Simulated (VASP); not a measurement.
# MnCuO2 (Crednerite): structure and properties in VASP, part 7 of 10

How well does PBEsol + U reproduce what experiment finds for MnCuO2 (Crednerite)? The cell is relaxed first, and properties follow on it. The start is a cell from a database of measured crystal structures.

VASP 6.6.1; PBEsol, DFT+U (Cu d 5 eV, Mn d 4 eV), spin-polarised from a ferromagnetic start; plane waves and PAW (Mn_pv, Cu, O).

Still holding for the runs below: The cell holds one magnetic atom, so no antiferromagnetic order fits into it.

So far, gap on the k-mesh (eV): step 2 (relaxing cell and atoms (PBEsol + U)) 0.405; step 3 (second relaxation) 0.405; step 4 (single point with fields (PBEsol + U)) 0.405; step 6 (total and projected DOS (PBEsol + U)) 0.361.

The database entry behind the starting cell differs from later determinations by our own check (a about 1 % short, old inner coordinates), so it need not match the best structure at ambient conditions.

## (7) Zone-centre phonons (PBEsol + U)

Zone-centre modes test whether the atoms sit at a minimum within this cell. IBRION = 6 takes the force constants from differences of forces between displaced cells, so the forces must be tight.

Input file INCAR:

```
SYSTEM = MnCuO2
PREC = Accurate
ENCUT = 520
EDIFF = 1E-08
NELM = 100
ISMEAR = 0
SIGMA = 0.05
LREAL = .FALSE.
ALGO = Normal
GGA = PS
NBANDS = 26
ISPIN = 2
MAGMOM = 3.909 -0.005 -0.017 -0.017
LDAU = .TRUE.
LDAUTYPE = 2
LDAUL = 2 2 -1
LDAUU = 4 5 0
LDAUJ = 0 0 0
LDAUPRINT = 1
LASPH = .TRUE.
LMAXMIX = 4
LORBIT = 11
LWAVE = .FALSE.
LCHARG = .FALSE.
KPAR = 4
IBRION = 6
NFREE = 2
POTIM = 0.015
ISIF = 2
NSW = 1
```

Input file POSCAR:

```
MnCuO2
1.0
    2.7926571158     -1.4583286311      0.0299771144
    2.7926571158      1.4583286311      0.0299771144
   -1.4439861849      0.0000000000      5.6408443961
Mn Cu O
1 1 2
Direct
    0.0000000000      0.0000000000      0.0000000000
    0.5000000000      0.5000000000      0.5000000000
    0.4021530575      0.4021530575      0.1806834249
    0.5978469425      0.5978469425      0.8193165751
```

Input file KPOINTS:

```
Automatic mesh
0
Gamma
9 9 4
0 0 0
```

Potentials, in the order of the species: Mn_pv, Cu and O (PBE family, release 64).

Run with:

```bash
$ mpirun -np 4 vasp_std
```

Log:

```text
[... set-up lines as in an earlier step ...]
 entering main loop
       N       E                     dE             d eps       ncg     rms          rms(c)
DAV:   1     0.364638542840E+03    0.36464E+03   -0.18961E+04 10496   0.188E+03
DAV:   2     0.901379586924E+01   -0.35562E+03   -0.33330E+03 10248   0.439E+02
DAV:   3    -0.285481620994E+02   -0.37562E+02   -0.36510E+02 11698   0.154E+02
DAV:   4    -0.297179999212E+02   -0.11698E+01   -0.11659E+01 11646   0.281E+01
DAV:   5    -0.297494966643E+02   -0.31497E-01   -0.31477E-01 12100   0.495E+00    0.229E+01
DAV:   6    -0.258009468449E+02    0.39485E+01   -0.30994E+01 14594   0.811E+01    0.203E+01
DAV:   7    -0.257455047391E+02    0.55442E-01   -0.41203E+00 11928   0.384E+01    0.117E+01
DAV:   8    -0.257890738032E+02   -0.43569E-01   -0.69369E-01 12362   0.693E+00    0.698E+00
DAV:   9    -0.257602265965E+02    0.28847E-01   -0.97346E-02 15548   0.839E+00    0.136E+00
DAV:  10    -0.257624520703E+02   -0.22255E-02   -0.32751E-02 12538   0.374E+00    0.283E-01
DAV:  11    -0.257629174836E+02   -0.46541E-03   -0.24875E-03 12796   0.474E-01    0.125E-01
DAV:  12    -0.257629833994E+02   -0.65916E-04   -0.37178E-04 13720   0.322E-01    0.723E-02
DAV:  13    -0.257630016898E+02   -0.18290E-04   -0.99627E-05 14052   0.194E-01    0.249E-02
DAV:  14    -0.257630067103E+02   -0.50205E-05   -0.14642E-05 13748   0.958E-02    0.784E-03
DAV:  15    -0.257630069811E+02   -0.27083E-06   -0.25773E-06 13860   0.252E-02    0.453E-03
DAV:  16    -0.257630070413E+02   -0.60238E-07   -0.61232E-07 11852   0.118E-02    0.216E-03
DAV:  17    -0.257630070335E+02    0.78362E-08   -0.13344E-07 14242   0.505E-03    0.632E-04
DAV:  18    -0.257630070155E+02    0.17990E-07   -0.15548E-08  7408   0.198E-03    0.353E-04
DAV:  19    -0.257630070164E+02   -0.85765E-09   -0.64926E-09  6204   0.966E-04
   1 F= -.25763007E+02 E0= -.25763007E+02  d E =-.211502E-10  mag=     4.0000
 Found     9 degrees of freedom:
 Finite differences POTIM= 0.01500 DOF=   9
 bond charge predicted
       N       E                     dE             d eps       ncg     rms          rms(c)
DAV:   1    -0.257381079718E+02    0.24899E-01   -0.10978E+00 14774   0.257E+01    0.908E-01
DAV:   2    -0.257604642606E+02   -0.22356E-01   -0.17158E-01 11112   0.322E+00    0.410E-01
DAV:   3    -0.257619800905E+02   -0.15158E-02   -0.54932E-03 10624   0.790E-01    0.119E-01
DAV:   4    -0.257619579343E+02    0.22156E-04   -0.37093E-04 13322   0.186E-01    0.731E-02
DAV:   5    -0.257619407787E+02    0.17156E-04   -0.38270E-05 15116   0.148E-01    0.194E-02
DAV:   6    -0.257619435815E+02   -0.28028E-05   -0.16952E-05 10736   0.346E-02    0.801E-03
DAV:   7    -0.257619437145E+02   -0.13306E-06   -0.71636E-07 12048   0.116E-02    0.404E-03
DAV:   8    -0.257619437673E+02   -0.52778E-07   -0.14548E-07 12032   0.694E-03    0.145E-03
DAV:   9    -0.257619437806E+02   -0.13298E-07   -0.39862E-08 11146   0.185E-03    0.349E-04
DAV:  10    -0.257619437801E+02    0.50386E-09   -0.36226E-09  5750   0.918E-04
   2 F= -.25761944E+02 E0= -.25761944E+02  d E =-.182664E-10  mag=     4.0000
[... from here on, the cycles between the ionic steps are left out ...]
   3 F= -.25761944E+02 E0= -.25761944E+02  d E =-.182652E-10  mag=     4.0000
   4 F= -.25761132E+02 E0= -.25761132E+02  d E =-.191912E-10  mag=     4.0000
   5 F= -.25761132E+02 E0= -.25761132E+02  d E =-.191799E-10  mag=     4.0000
   6 F= -.25760650E+02 E0= -.25760650E+02  d E =-.228851E-10  mag=     4.0000
   7 F= -.25760650E+02 E0= -.25760650E+02  d E =-.228900E-10  mag=     4.0000
   8 F= -.25762743E+02 E0= -.25762743E+02  d E =-.204590E-10  mag=     4.0000
   9 F= -.25762743E+02 E0= -.25762743E+02  d E =-.204927E-10  mag=     4.0000
  10 F= -.25762702E+02 E0= -.25762702E+02  d E =-.217918E-10  mag=     4.0000
  11 F= -.25762702E+02 E0= -.25762702E+02  d E =-.218068E-10  mag=     4.0000
  12 F= -.25759936E+02 E0= -.25759936E+02  d E =-.221313E-10  mag=     4.0000
  13 F= -.25759936E+02 E0= -.25759936E+02  d E =-.221514E-10  mag=     4.0000
  14 F= -.25762324E+02 E0= -.25762324E+02  d E =-.319422E-11  mag=     4.0000
  15 F= -.25762328E+02 E0= -.25762328E+02  d E =-.618138E-10  mag=     4.0000
  16 F= -.25761980E+02 E0= -.25761980E+02  d E =-.268816E-10  mag=     4.0000
  17 F= -.25761980E+02 E0= -.25761980E+02  d E =-.268848E-10  mag=     4.0000
  18 F= -.25760372E+02 E0= -.25760372E+02  d E =-.348163E-10  mag=     4.0000
 Finite differences progress:
  Degree of freedom:   9/  9
  Displacement:        1/  2
  Total:              17/ 18
 bond charge predicted
       N       E                     dE             d eps       ncg     rms          rms(c)
DAV:   1    -0.257525310075E+02    0.78411E-02   -0.48452E+00  9880   0.137E+01    0.534E-01
DAV:   2    -0.257608704671E+02   -0.83395E-02   -0.95604E-02 11874   0.252E+00    0.369E-01
DAV:   3    -0.257606441051E+02    0.22636E-03   -0.20305E-03 12876   0.552E-01    0.238E-01
DAV:   4    -0.257604924719E+02    0.15163E-03   -0.50438E-04 13854   0.237E-01    0.843E-02
DAV:   5    -0.257604850546E+02    0.74173E-05   -0.15476E-04 14184   0.150E-01    0.283E-02
DAV:   6    -0.257604864772E+02   -0.14226E-05   -0.31313E-05 10836   0.710E-02    0.199E-02
DAV:   7    -0.257604857897E+02    0.68743E-06   -0.33387E-06 11940   0.179E-02    0.706E-03
DAV:   8    -0.257604857087E+02    0.81047E-07   -0.12384E-06 12078   0.128E-02    0.233E-03
DAV:   9    -0.257604857115E+02   -0.27812E-08   -0.31436E-07 14194   0.102E-02    0.774E-04
DAV:  10    -0.257604857192E+02   -0.77616E-08   -0.22910E-08  7634   0.182E-03
  19 F= -.25760486E+02 E0= -.25760486E+02  d E =-.533653E-11  mag=     4.0000
 Finite differences progress:
  Degree of freedom:   9/  9
  Displacement:        2/  2
  Total:              18/ 18
```

The job ended after 8 min (4 MPI ranks of AMD EPYC 9R45, shared host; peak memory 2.4 GiB).

From OUTCAR (step 7):

```text
   NELECT =      36.0000    total number of electrons

atom =   1  type =  1  l = 2

 onsite density matrix

spin component  1

  0.8002  0.2099  0.0000 -0.0000 -0.0000
  0.2099  0.6654 -0.0000  0.0000  0.0000
  0.0000 -0.0000  0.9554 -0.0051  0.0011
 -0.0000  0.0000 -0.0051  0.9665  0.0097
 -0.0000  0.0000  0.0011  0.0097  0.9710

spin component  2

  0.1206 -0.0994  0.0000 -0.0000 -0.0000
 -0.0994  0.1762 -0.0000  0.0000  0.0000
  0.0000 -0.0000  0.0405 -0.0037  0.0063
 -0.0000  0.0000 -0.0037  0.0905  0.0365
 -0.0000  0.0000  0.0063  0.0365  0.0900

 occupancies and eigenvectors

  o =  0.0374  v =  0.0000  0.0000  0.0000  0.0000  0.0000  0.0000  0.0000 -0.9162 -0.2691  0.2970      0.0000  0.0000  0.0000  0.0000  0.0000  0.0000  0.0000  0.0000  0.0000  0.0000
  o =  0.0452  v =  0.0000  0.0000  0.0000  0.0000  0.0000  0.7967  0.6044  0.0000  0.0000 -0.0000      0.0000  0.0000  0.0000  0.0000  0.0000  0.0000  0.0000  0.0000  0.0000  0.0000
  o =  0.0568  v =  0.0000  0.0000  0.0000  0.0000  0.0000 -0.0000 -0.0000  0.4003 -0.6534  0.6425      0.0000  0.0000  0.0000  0.0000  0.0000  0.0000  0.0000  0.0000  0.0000  0.0000
  o =  0.1268  v =  0.0000  0.0000  0.0000  0.0000  0.0000  0.0000 -0.0000  0.0212  0.7075  0.7064      0.0000  0.0000  0.0000  0.0000  0.0000  0.0000  0.0000  0.0000  0.0000  0.0000
  o =  0.2517  v =  0.0000  0.0000  0.0000  0.0000  0.0000 -0.6044  0.7967 -0.0000  0.0000  0.0000      0.0000  0.0000  0.0000  0.0000  0.0000  0.0000  0.0000  0.0000  0.0000  0.0000
  o =  0.5123  v =  0.5893 -0.8079 -0.0000  0.0000  0.0000  0.0000  0.0000  0.0000  0.0000  0.0000      0.0000  0.0000  0.0000  0.0000  0.0000  0.0000  0.0000  0.0000  0.0000  0.0000
  o =  0.9520  v =  0.0000  0.0000 -0.8241 -0.4845  0.2934  0.0000  0.0000  0.0000  0.0000  0.0000      0.0000  0.0000  0.0000  0.0000  0.0000  0.0000  0.0000  0.0000  0.0000  0.0000
  o =  0.9533  v =  0.8079  0.5893  0.0000  0.0000 -0.0000  0.0000  0.0000  0.0000  0.0000  0.0000      0.0000  0.0000  0.0000  0.0000  0.0000  0.0000  0.0000  0.0000  0.0000  0.0000
  o =  0.9619  v =  0.0000  0.0000 -0.5569  0.5987 -0.5756  0.0000  0.0000  0.0000  0.0000  0.0000      0.0000  0.0000  0.0000  0.0000  0.0000  0.0000  0.0000  0.0000  0.0000  0.0000
  o =  0.9789  v = -0.0000 -0.0000 -0.1032  0.6378  0.7633  0.0000  0.0000  0.0000  0.0000  0.0000      0.0000  0.0000  0.0000  0.0000  0.0000  0.0000  0.0000  0.0000  0.0000  0.0000

atom =   2  type =  2  l = 2

 onsite density matrix

spin component  1

  0.9520 -0.0020 -0.0000  0.0000  0.0000
 -0.0020  0.9541 -0.0000  0.0000 -0.0000
 -0.0000 -0.0000  0.8704 -0.0055 -0.0022
  0.0000  0.0000 -0.0055  0.9635  0.0005
  0.0000 -0.0000 -0.0022  0.0005  0.9514

spin component  2

  0.9526  0.0008 -0.0000  0.0000  0.0000
  0.0008  0.9685 -0.0000  0.0000 -0.0000
 -0.0000 -0.0000  0.8703 -0.0075 -0.0012
  0.0000  0.0000 -0.0075  0.9689  0.0007
  0.0000 -0.0000 -0.0012  0.0007  0.9523

 occupancies and eigenvectors

  o =  0.8697  v =  0.0000  0.0000  0.0000  0.0000  0.0000 -0.0000 -0.0000 -0.9970 -0.0758 -0.0139      0.0000  0.0000  0.0000  0.0000  0.0000  0.0000  0.0000  0.0000  0.0000  0.0000
  o =  0.8700  v = -0.0000 -0.0000 -0.9979 -0.0585 -0.0269  0.0000  0.0000  0.0000  0.0000  0.0000      0.0000  0.0000  0.0000  0.0000  0.0000  0.0000  0.0000  0.0000  0.0000  0.0000
  o =  0.9508  v =  0.8550  0.5186 -0.0000 -0.0000 -0.0000  0.0000  0.0000  0.0000  0.0000  0.0000      0.0000  0.0000  0.0000  0.0000  0.0000  0.0000  0.0000  0.0000  0.0000  0.0000
  o =  0.9515  v = -0.0000 -0.0000  0.0237  0.0542 -0.9982  0.0000  0.0000  0.0000  0.0000  0.0000      0.0000  0.0000  0.0000  0.0000  0.0000  0.0000  0.0000  0.0000  0.0000  0.0000
  o =  0.9523  v =  0.0000  0.0000  0.0000  0.0000  0.0000 -0.0000  0.0000 -0.0106 -0.0443  0.9990      0.0000  0.0000  0.0000  0.0000  0.0000  0.0000  0.0000  0.0000  0.0000  0.0000
[...]
2.156081  0.000000  4.657481     0.398664   -0.000000    0.088186

   5 f  =   11.114302 THz    69.833219 2PiTHz  370.733210 cm-1    45.965039 meV
             X         Y         Z           dx          dy          dz
      0.000000  0.000000  0.000000     0.000000    0.000000   -0.000000
      2.070664  0.000000  2.850399     0.000000   -0.000000    0.000000
      1.985247  0.000000  1.043318    -0.000000    0.707107   -0.000000
      2.156081  0.000000  4.657481    -0.000000   -0.707107   -0.000000

   6 f  =    9.461747 THz    59.449908 2PiTHz  315.609898 cm-1    39.130623 meV
             X         Y         Z           dx          dy          dz
      0.000000  0.000000  0.000000    -0.000000   -0.000000    0.000000
      2.070664  0.000000  2.850399    -0.000000   -0.000000   -0.000000
      1.985247  0.000000  1.043318    -0.699675    0.000000   -0.102248
      2.156081  0.000000  4.657481     0.699675    0.000000    0.102248

   7 f  =    8.244354 THz    51.800804 2PiTHz  275.002051 cm-1    34.095893 meV
             X         Y         Z           dx          dy          dz
      0.000000  0.000000  0.000000    -0.325556   -0.000000   -0.556141
      2.070664  0.000000  2.850399    -0.131634   -0.000000    0.410204
      1.985247  0.000000  1.043318     0.433956    0.000000    0.106043
      2.156081  0.000000  4.657481     0.433956   -0.000000    0.106043

   8 f  =    4.029038 THz    25.315195 2PiTHz  134.394254 cm-1    16.662756 meV
             X         Y         Z           dx          dy          dz
      0.000000  0.000000  0.000000     0.000000   -0.569872    0.000000
      2.070664  0.000000  2.850399    -0.000000    0.758184   -0.000000
      1.985247  0.000000  1.043318     0.000000   -0.224055   -0.000000
      2.156081  0.000000  4.657481     0.000000   -0.224055   -0.000000

   9 f  =    3.611640 THz    22.692602 2PiTHz  120.471336 cm-1    14.936535 meV
             X         Y         Z           dx          dy          dz
      0.000000  0.000000  0.000000    -0.608658   -0.000000   -0.068126
      2.070664  0.000000  2.850399     0.747055    0.000000    0.022305
      1.985247  0.000000  1.043318    -0.178262   -0.000000    0.037079
      2.156081  0.000000  4.657481    -0.178262   -0.000000    0.037079

  10 f/i=    0.008118 THz     0.051004 2PiTHz    0.270772 cm-1     0.033571 meV
             X         Y         Z           dx          dy          dz
      0.000000  0.000000  0.000000     0.457172    0.000000    0.394942
      2.070664  0.000000  2.850399     0.492147    0.000000    0.425015
      1.985247  0.000000  1.043318     0.246223    0.000000    0.213209
      2.156081  0.000000  4.657481     0.246223    0.000000    0.213209

  11 f/i=    0.010775 THz     0.067698 2PiTHz    0.359400 cm-1     0.044560 meV
             X         Y         Z           dx          dy          dz
      0.000000  0.000000  0.000000    -0.000000    0.605714    0.000000
      2.070664  0.000000  2.850399    -0.000000    0.648154    0.000000
      1.985247  0.000000  1.043318    -0.000000    0.326349    0.000000
      2.156081  0.000000  4.657481    -0.000000    0.326349    0.000000

  12 f/i=    0.012404 THz     0.077936 2PiTHz    0.413748 cm-1     0.051298 meV
             X         Y         Z           dx          dy          dz
      0.000000  0.000000  0.000000    -0.397047   -0.000000    0.456564
      2.070664  0.000000  2.850399    -0.422892   -0.000000    0.491920
      1.985247  0.000000  1.043318    -0.213372   -0.000000    0.247007
      2.156081  0.000000  4.657481    -0.213372   -0.000000    0.247007

 ELASTIC MODULI CONTR FROM IONIC RELAXATION (kBar)
 Direction    XX          YY          ZZ          XY          YZ          ZX
 --------------------------------------------------------------------------------
 XX        -147.9026   -182.4201     73.0086     -0.0000      0.0000    186.7820
 YY        -182.4201   -228.6380     37.8999     -0.0000      0.0000    255.3990
 ZZ          73.0086     37.8999   -782.1385     -0.0000      0.0000    265.8572
 XY          -0.0000     -0.0000     -0.0000    -93.0165    202.1263      0.0000
 YZ           0.0000      0.0000      0.0000    202.1263   -439.2235     -0.0000
 ZX         186.7820    255.3990    265.8572      0.0000     -0.0000   -407.7158
 --------------------------------------------------------------------------------

 magnetization (x)
# of ion       s       p       d       tot
------------------------------------------
    1        0.036   0.033   3.835   3.903
    2        0.012   0.007  -0.021  -0.002
    3        0.006  -0.021   0.000  -0.016
    4        0.006  -0.021   0.000  -0.016
--------------------------------------------------
tot          0.059  -0.002   3.813   3.870

[... 8 parts as in an earlier step ...]

[... 14 further parts left out ...]
[key lines of the parts left out:]
E-fermi :   5.0949
```

CONTCAR:

```
MnCuO2
   1.00000000000000
     2.7926571158000000   -1.4583286311000001    0.0299771144000000
     2.7926571158000000    1.4583286311000001    0.0299771144000000
    -1.4439861849000000    0.0000000000000000    5.6408443961000003
  Mn              Cu              O
     1     1     2
Direct
     0.0000000000000000    0.0000000000000000    0.0000000000000000
     0.5000000000000000    0.5000000000000000    0.5000000000000000
     0.4014674574643389    0.4014674574643389    0.1780315355146236
     0.5978469424999986    0.5978469424999986    0.8193165750999967
```

The last energy, forces, stress and levels in OUTCAR belong to the last displaced cell, not to the cell of POSCAR.

This step gave:

* bands: 26
* irreducible k-points: 95
* pressure of the cell: 0.01732 GPa
* largest force of the cell: 0.001975 eV/Å

Transverse limit, no LO-TO splitting. Modes at Γ, with each element's share of the kinetic energy:

```csv
mode,frequency (cm⁻¹),symmetry,Mn %,Cu %,O %
1,-0.4,acoustic,37,42,21
2,-0.4,acoustic,37,42,21
3,-0.3,acoustic,37,42,21
4,120.5,Bu,38,56,7
5,134.4,Au,32,57,10
6,275.0,Bu,42,19,40
7,315.6,Ag,0,0,100
8,370.7,Bg,0,0,100
9,418.5,Bu,37,30,33
10,499.3,Au,31,1,69
11,665.9,Ag,0,0,100
12,673.6,Bu,11,12,78
```

Displacements in mode 4 (120.5 cm⁻¹), the largest set to 1:
```
Mn1 -0.88  0.00 -0.10
Cu2  1.00  0.00  0.03
O3  -0.48  0.00  0.10
O4  -0.48  0.00  0.10
```

Displacements in mode 7 (315.6 cm⁻¹), the largest set to 1:
```
Mn1  0.00  0.00  0.00
Cu2  0.00  0.00  0.00
O3  -1.00  0.00 -0.15
O4   1.00  0.00  0.15
```

The three acoustic modes lie within 0.4 cm⁻¹ of zero, and all others are real. By the characters of their eigenvectors the optical modes sort into (cm⁻¹) Raman active: Ag 316, Bg 371, Ag 666; infrared active: Bu 120, Au 134, Bu 275, Bu 419, Au 499, Bu 674. With a centre of inversion no mode is active in both.

[end of part 7 of 10]

[Lines on the potential files, build, host, timing and source positions are cut from VASP's logs without a mark.]

[Logs are printed without paths, hosts, clocks, repeated set-up lines and the standing remarks that a program may print on its own settings, such as how far it seeks lower states.]

[Hosts, paths, dates, database ids (printed as entryN), source tags and the programs' standing remarks are cut or masked in the printed files.]

[A measured line is paired with the nearest computed mode of its activity, which favours agreement.]

[In band tables of VASP the shares of atoms and orbitals are scaled to a sum of 1 inside the atoms' spheres.]
